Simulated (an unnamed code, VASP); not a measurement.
## ZnO (honeycomb ZnO, 1 layer): VASP beside the unnamed code

Aim: how closely do two programs agree when they are given the same cell, functional and k mesh? The structure shown is the end of the unnamed-code relaxation below.

Calculated with the unnamed code; plane waves, with VASP 6.6.1 beside it; PBE.

### Step 1. Set-up

The cell holds 2 atoms: 1 O and 1 Zn. Its edges and angles: a = 3.278 Å, b = 3.278 Å, c = 17.000 Å, α = 90.0°, β = 90.0°, γ = 120.0°. Vacuum lies along c.

### Step 2. The unnamed code: relaxation, PBE

The unnamed code runs on its default PAW (the set named soft_2) files.

This run makes the geometry at which the two programs are then compared.

Contents of input.yaml:

```yaml
crystal:
  lattice:
    - [3.29, 0.0, 0.0]
    - [-1.645, 2.8492235785, 0.0]
    - [0.0, 0.0, 17.0]
  atoms:
    - { symbol: O, position: [0.6666666667, 0.3333333333, 0.5] }
    - { symbol: Zn, position: [0.3333333333, 0.6666666667, 0.5] }
kpoints:
  mp_grid: { grid: [12, 12, 1] }
hamiltonian:
  xc: pbe
scf:
  occupations: { method: fermi_dirac, width: 0.05 }
  convergence: { dr2_threshold: 1.0e-08 }
efield:
  axis: 3
  dipole_correction: true
  ramp_position: 0.97
  ramp_width: 0.04
relax:
  f_tol: 0.01
  cell: { fix: [c, alpha, beta] }
output:
  write_potential: true
  write_density: true
  volumetric_format: npy
```

Started as:

```bash
$ dft run input.yaml --threads 4 --pin off --max-ram 8192MiB --backend cpu --events-out ev --progress --plain --runs-dir out
```

Numbers of over 12 decimals in the logs are rounded to 6 here.

The log of the run:

```text
Warning: relax.cell: scf.convergence.dr2_threshold = 1e-8 eV is looser than the 2e-10 eV advised for a relaxation that steers and ends on the stress (1e-10 eV for each atom of the cell: 2). What an SCF threshold leaves in a stress goes as its square root, and in the free energy as the threshold itself, and one threshold admits the most on a small cell: [figures from the program's tests cut] Set scf.convergence.dr2_threshold to 2e-10 eV or tighter. The threshold is an SCF's pass mark: one that does not reach it within its budget of iterations ends unconverged, or closes short of it on a stop that the run arms, and scf.convergence.dr2_threshold's page says what that costs each kind of run
Engine: dft, x86_64-unknown-linux-gnu
Pseudopotentials: kind: paw
Pseudopotential: O, paw, valence charge 6, recommended cutoff 420 eV (normal), O.paw
Pseudopotential: Zn, paw, valence charge 12, recommended cutoff 420 eV (normal), Zn.paw
Functional definition: PBE
  parameter kappa = 0.804
  parameter beta = 0.066725
  exchange = pbe_x(kappa = kappa, mu = beta*pi^2/3)
  correlation = pbe_c(beta = beta)
Crystal: 2 atoms, lattice volume = 159.357 Å³
Basis set: ecut = 420 eV, 3165 PW (Γ), exchange–correlation on 48×48×240 points (8 copies of the dense FFT grid, shifted against one another)
Bands: 13, of which v1, the nominal top of the filled ones, is band 9 counted from 1 (8 counted from 0)
Symmetry: 6 space group operations
k-points: 19 of 144 (time reversal used)
Non-local potential: O, projectors of the file, l = 0: 2, l = 1: 2, l = 2: 1
Non-local potential: Zn, projectors of the file, l = 0: 2, l = 1: 2, l = 2: 3, l = 3: 1
PAW form: soft (Blöchl's): semilocal exchange-correlation on the pseudo side does not see the compensation charge
PAW one-centre angular grid: O, 110 points (default); XC on 64 Gauss nodes
PAW one-centre angular grid: Zn, 590 points (default); XC on 64 Gauss nodes
Initial density: superposition of atomic densities (neutral atoms: chi_scale 0, normalization atom), corrected by the library's trained network
Initial wavefunctions: pseudopotential atomic-orbital guess
Functional: x = pbe(κ = 0.804, μ = 0.219515), c = pbe(β = 0.066725)
SCF iter   1: F=—  HF=-3886.401176 eV  |F-HF|=—  |Δ(HF+E_count)|=         —  Δρ=1.99e-3  dr2=3.02e-3  ethr=1.77e-3  p=0.000 e·Å  D=4.85e-5 V/Å  ΔV_dip=-0.00 eV  dr2_dipole=2.48e-9  V_vac-E_F(+/−)=4.50/4.50 eV  ⟨swp⟩=6.4  Hψ=1545  notcnv=0
efield: sawtooth ramp at fractional position 0.9700 (set: `efield.ramp_position`, or a place that a band, a saddle search or an elastic batch's reference lends), width 0.0400; the density the first Hamiltonian is built on has a dipole p = 0.000 e·Å; the dipole correction subtracts the counter field D = 4.85e-5 V/Å, which shifts the + side's vacuum level by -0.00 eV against the − side's; the planar-averaged density in the ramp window peaks in size at 1.2e-5 e/Å³
preconditioner: auto → none  [insulator: Δε(μ)=1.660 eV  Ē_g=11.781 eV  σ=0.050 eV  W_gap=1.00  n_scr=10 (ndim 8)  ℏωp=12.5 eV  f_vac=0.781  D(μ)=0.00/eV (n_scr^D=0)  ε∞_Penn≈2.1]
SCF iter   2: F=—  HF=-3886.402202 eV  |F-HF|=—  |Δ(HF+E_count)|=   1.03e-3  Δρ=6.85e-4  dr2=4.93e-4  ethr=1.68e-5  p=0.000 e·Å  D=1.09e-5 V/Å  ΔV_dip=-0.00 eV  dr2_dipole=3.68e-13  V_vac-E_F(+/−)=4.43/4.43 eV  ⟨swp⟩=2.0  Hψ=621  notcnv=0
SCF iter   3: F=—  HF=-3886.402332 eV  |F-HF|=—  |Δ(HF+E_count)|=   1.30e-4  Δρ=4.68e-4  dr2=2.06e-4  ethr=2.74e-6  p=0.000 e·Å  D=1.17e-5 V/Å  ΔV_dip=-0.00 eV  dr2_dipole=1.25e-10  V_vac-E_F(+/−)=4.41/4.41 eV  ⟨swp⟩=2.0  Hψ=446  notcnv=0
SCF iter   4: F=—  HF=-3886.402574 eV  |F-HF|=—  |Δ(HF+E_count)|=   2.42e-4  Δρ=2.89e-4  dr2=7.12e-5  ethr=1.14e-6  p=0.000 e·Å  D=5.29e-6 V/Å  ΔV_dip=-0.00 eV  dr2_dipole=7.55e-11  V_vac-E_F(+/−)=4.40/4.40 eV  ⟨swp⟩=2.3  Hψ=431  notcnv=0
SCF iter   5: F=—  HF=-3886.402658 eV  |F-HF|=—  |Δ(HF+E_count)|=   8.44e-5  Δρ=7.03e-5  dr2=5.24e-6  ethr=3.96e-7  p=-0.000 e·Å  D=-4.80e-7 V/Å  ΔV_dip=0.00 eV  dr2_dipole=7.32e-12  V_vac-E_F(+/−)=4.39/4.39 eV  ⟨swp⟩=2.9  Hψ=461  notcnv=0
SCF iter   6: F=—  HF=-3886.402657 eV  |F-HF|=—  |Δ(HF+E_count)|=   1.39e-6  Δρ=8.39e-6  dr2=8.17e-8  ethr=2.91e-8  p=-0.000 e·Å  D=-3.08e-6 V/Å  ΔV_dip=0.00 eV  dr2_dipole=7.01e-13  V_vac-E_F(+/−)=4.38/4.38 eV  ⟨swp⟩=2.0  Hψ=457  notcnv=0
SCF iter   7: F=-3886.402658 eV  HF=-3886.402658 eV  |F-HF|=7.42e-9  |Δ(HF+E_count)|=   8.21e-7  Δρ=2.08e-6  dr2=4.96e-9  ethr=5.56e-11  p=-0.000 e·Å  D=-1.99e-6 V/Å  ΔV_dip=0.00 eV  dr2_dipole=2.31e-12  V_vac-E_F(+/−)=4.38/4.38 eV  ⟨swp⟩=8.0  Hψ=1487  notcnv=0
SCF 1 converged in 7 iterations: F = -3886.402658 eV  dr2 = 4.96e-9
[...]
preconditioner: auto → none  [insulator: Δε(μ)=1.667 eV  Ē_g=11.978 eV  σ=0.050 eV  W_gap=1.00  n_scr=10 (ndim 8)  ℏωp=12.5 eV  f_vac=0.776  D(μ)=0.00/eV (n_scr^D=0)  ε∞_Penn≈2.1]
SCF iter   2: F=—  HF=-3886.404581 eV  |F-HF|=—  |Δ(HF+E_count)|=   2.02e-5  Δρ=3.44e-4  dr2=1.48e-4  ethr=1.26e-6  p=-0.000 e·Å  D=-2.02e-6 V/Å  ΔV_dip=0.00 eV  dr2_dipole=3.88e-13  V_vac-E_F(+/−)=4.33/4.33 eV  ⟨swp⟩=2.0  Hψ=418  notcnv=0
SCF iter   3: F=—  HF=-3886.404546 eV  |F-HF|=—  |Δ(HF+E_count)|=   3.53e-5  Δρ=5.33e-5  dr2=2.12e-6  ethr=8.20e-7  p=-0.000 e·Å  D=-2.33e-6 V/Å  ΔV_dip=0.00 eV  dr2_dipole=5.81e-16  V_vac-E_F(+/−)=4.34/4.34 eV  ⟨swp⟩=2.4  Hψ=375  notcnv=0
SCF iter   4: F=—  HF=-3886.404554 eV  |F-HF|=—  |Δ(HF+E_count)|=   8.20e-6  Δρ=2.30e-5  dr2=5.04e-7  ethr=1.18e-8  p=-0.000 e·Å  D=-2.47e-6 V/Å  ΔV_dip=0.00 eV  dr2_dipole=1.08e-13  V_vac-E_F(+/−)=4.34/4.34 eV  ⟨swp⟩=2.1  Hψ=408  notcnv=0
SCF iter   5: F=-3886.404554 eV  HF=-3886.404554 eV  |F-HF|=3.49e-9  |Δ(HF+E_count)|=   3.18e-7  Δρ=2.88e-6  dr2=8.25e-9  ethr=5.56e-11  p=-0.000 e·Å  D=-2.31e-6 V/Å  ΔV_dip=0.00 eV  dr2_dipole=2.10e-16  V_vac-E_F(+/−)=4.34/4.34 eV  ⟨swp⟩=6.9  Hψ=1642  notcnv=0
SCF 3 converged in 5 iterations: F = -3886.404554 eV  dr2 = 8.25e-9
relax step   3: F+E_penalty+E_count = -3886.40455386 eV  Δ(F+E_penalty+E_count) = -7.743e-4 eV  max|allowed force component| = 2.904e-6 eV/Å  Δτ_max = 0.0000 Å  P = +0.004 GPa  Ω = 158.164 Å³  energy of the carried Pulay correction = +7.127e-4 eV  fix = [c, alpha, beta]  reactions: c +0.004 GPa  (5 SCF iters, accepted)
Initial wavefunctions: pseudopotential atomic-orbital guess (no wavefunctions were taken with the density)
iter 1 solved again at ethr=2.27e-7 eV; its pass at ethr=3.10e-3 eV (dr2=4.08e-5 eV) is discarded
SCF iter   1: F=—  HF=-3886.403895 eV  |F-HF|=—  |Δ(HF+E_count)|=         —  Δρ=2.40e-5  dr2=1.64e-7  ethr=2.27e-7  p=-0.000 e·Å  D=-2.31e-6 V/Å  ΔV_dip=0.00 eV  dr2_dipole=5.04e-15  V_vac-E_F(+/−)=4.34/4.34 eV  ⟨swp⟩=3.2  Hψ=2240  notcnv=0
efield: sawtooth ramp at fractional position 0.9700 (set: `efield.ramp_position`, or a place that a band, a saddle search or an elastic batch's reference lends), width 0.0400; the density the first Hamiltonian is built on has a dipole p = -0.000 e·Å; the dipole correction subtracts the counter field D = -2.31e-6 V/Å, which shifts the + side's vacuum level by +0.00 eV against the − side's; the planar-averaged density in the ramp window peaks in size at 4.0e-6 e/Å³
preconditioner: auto → none  [insulator: Δε(μ)=1.656 eV  Ē_g=11.966 eV  σ=0.050 eV  W_gap=1.00  n_scr=10 (ndim 8)  ℏωp=12.5 eV  f_vac=0.776  D(μ)=0.00/eV (n_scr^D=0)  ε∞_Penn≈2.1]
SCF iter   2: F=—  HF=-3886.403901 eV  |F-HF|=—  |Δ(HF+E_count)|=   6.15e-6  Δρ=1.37e-5  dr2=1.40e-7  ethr=9.09e-10  p=-0.000 e·Å  D=-2.26e-6 V/Å  ΔV_dip=0.00 eV  dr2_dipole=4.44e-15  V_vac-E_F(+/−)=4.34/4.34 eV  ⟨swp⟩=2.0  Hψ=418  notcnv=0
SCF iter   3: F=—  HF=-3886.403901 eV  |F-HF|=—  |Δ(HF+E_count)|=   5.22e-8  Δρ=9.19e-6  dr2=8.36e-8  ethr=7.75e-10  p=-0.000 e·Å  D=-2.31e-6 V/Å  ΔV_dip=0.00 eV  dr2_dipole=3.99e-15  V_vac-E_F(+/−)=4.34/4.34 eV  ⟨swp⟩=2.0  Hψ=418  notcnv=0
SCF iter   4: F=-3886.403901 eV  HF=-3886.403901 eV  |F-HF|=4.96e-10  |Δ(HF+E_count)|=   1.08e-8  Δρ=8.18e-7  dr2=2.91e-10  ethr=5.56e-11  p=-0.000 e·Å  D=-2.29e-6 V/Å  ΔV_dip=0.00 eV  dr2_dipole=4.47e-16  V_vac-E_F(+/−)=4.34/4.34 eV  ⟨swp⟩=6.7  Hψ=1658  notcnv=0
SCF 4 converged in 4 iterations: F = -3886.403901 eV  dr2 = 2.91e-10
relax step   4: F+E_penalty+E_count = -3886.40390100 eV  Δ(F+E_penalty+E_count) = +6.529e-4 eV  max|allowed force component| = 2.841e-6 eV/Å  Δτ_max = 0.0000 Å  P = -0.004 GPa  Ω = 158.164 Å³  fix = [c, alpha, beta]  reactions: c +0.000 GPa  stress off target by 5.42e-3 GPa on what of the cell is left free  SCF on the basis re-selected at this cell (its energy is not comparable with the rows above)  (4 SCF iters)
basis re-selected at this cell: Δ(F+E_penalty+E_count) = +6.529e-4 eV, ΔP = -0.007 GPa vs the last step (what re-selecting the basis moved, of the pressure what is left beyond the Pulay correction that the steps carried, after the strain that the cell walked since its last selection, with what the two solves' SCF thresholds leave and, on support functions, any second-order correction that the steps lacked; it is no m [...]
WARN: The output density's exchange-correlation potential varies sharply where the density is thin. Do not read a vacuum level from v_tot or v_xc, or from such a field of the output density. On a cell that repeats whose density bears no net charge and no dipole along the vacuum's axis use v_es (v_loc + v_h of the components); under efield.dipole_correction with no amplitude use v_es + v_field, which holds any externa [...]
SCF converged after 4 iterations
Free energy (F): -3886.403901 eV
Harris-Foulkes:  -3886.403901 eV  (|F-HF|=4.96e-10)
Internal energy: -3886.403901 eV  (E = F + TS)
E sigma→0 (E₀):  -3886.403901 eV
Fermi energy:    -2.476807 eV
Dipole field:    D = -0.000002 V/Å  (p = -0.000002 e·Å, saw-weighted, corrected)
Work function:   Φ+ = 4.3372 eV   Φ− = 4.3372 eV
Levels:          The Fermi level and band energies are counted from a zero that moves with the ramp; work functions are not
--- Per-component energies (eV) ---
  E_band       = -157.914882
  E_kinetic    = 304.160998
  E_local      = -9389.610831  (includes V_loc(G=0)·N_el)
  E_nonlocal   = 665.903991
  E_hartree    = 4421.092366
  E_xc         = -209.286440
  E_vxc        = -143.845765  (∫ρ·V_xc dr)
  E_paw        = -1988.489549  (= ΣΔE_a)
  E_vpaw       = -436.709839  (= ΣTr[D̂ρ^β])
  E_aug_tail   = 0.002109  (compensation charges beyond the density's cutoff)
  E_efield     = 0.000000  (sawtooth field / dipole correction)
  E_vefield    = 0.000007  (∫n·V_field dr)
  E_ewald      = 2309.823455
  E_smearing   = -0.000000  (= −TS)
  E_closure    = -0.000000  (closes the sum)
  Σ components = -3886.403901   (vs F -3886.403901, Δ=0.00e0)
--- Forces (eV/Å), atoms counted from 1 ---
  atom   1  O      0.00000000     0.00000000     0.00000282
  atom   2  Zn     0.00000000     0.00000000    -0.00000286
  max |Σ_I F_I| component: 3.99e-8 eV/Å
--- Stress (GPa, compression-positive) ---
       -0.005422       0.000000       0.000000
        0.000000      -0.005422       0.000000
        0.000000       0.000000       0.000117
  P = ⅓ Tr σ = -0.0036 GPa (-0.036 kbar)
--- Band table (eV; the first three rows and the last of 19) ---
  k-point 0: bands = [... 5 lower, -8.0957, -5.8721, -3.3285, -3.3285, -1.6721, 1.1299, 1.7466, 2.7139]
  k-point 1: bands = [... 5 lower, -8.0984, -5.7549, -3.7282, -3.4476, -1.2766, 1.2155, 1.8856, 2.8571]
  k-point 2: bands = [... 5 lower, -8.0975, -5.4492, -4.5032, -3.7728, -0.5060, 1.4605, 2.2964, 3.2794]
  k-point 18: bands = [... 5 lower, -7.4490, -7.0717, -6.9910, -4.0673, 3.4850, 3.9493, 5.6149, 6.2765]
--- Relaxed structure (3 steps of the walk, 3 accepted, 1 SCFs on fresh bases) ---
  F+E_penalty+E_count = -3886.40390100 eV   max|allowed force component| = 2.841e-6 eV/Å   (the final SCF, on the basis selected at the relaxed cell)
  cell:  # Å, volume = 158.1635 Å³
    - [3.277656, -9.136295797768123e-19, 0]
    - [-1.638828, 2.838533, 0]
    - [0, 0, 17.0]
  atoms:
    - { symbol: O, position: [0.666667, 0.333333, 0.500000] }
    - { symbol: Zn, position: [0.333333, 0.666667, 0.500000] }
```

It took 4.7 s on 4 threads of Intel Xeon Platinum 8375C at 2.90GHz (Ice Lake), shared host; peak memory 0.5 GiB.

The column dr2 measures how far the density is from self-consistency, as an energy; F and HF (Harris–Foulkes) agree once it is small.

(Part 1 of 2 ends here.)

[Lines on the potential files, build, host, timing and source positions are cut from VASP's logs without a mark.]

[Logs are printed without paths, hosts, clocks, repeated set-up lines and the standing remarks that a program may print on its own settings, such as how far it seeks lower states.]

[Hosts, paths, dates, database ids (printed as entryN), source tags and the programs' standing remarks are cut or masked in the printed files.]

[VASP runs that did not converge can be left out without a line of their own.]
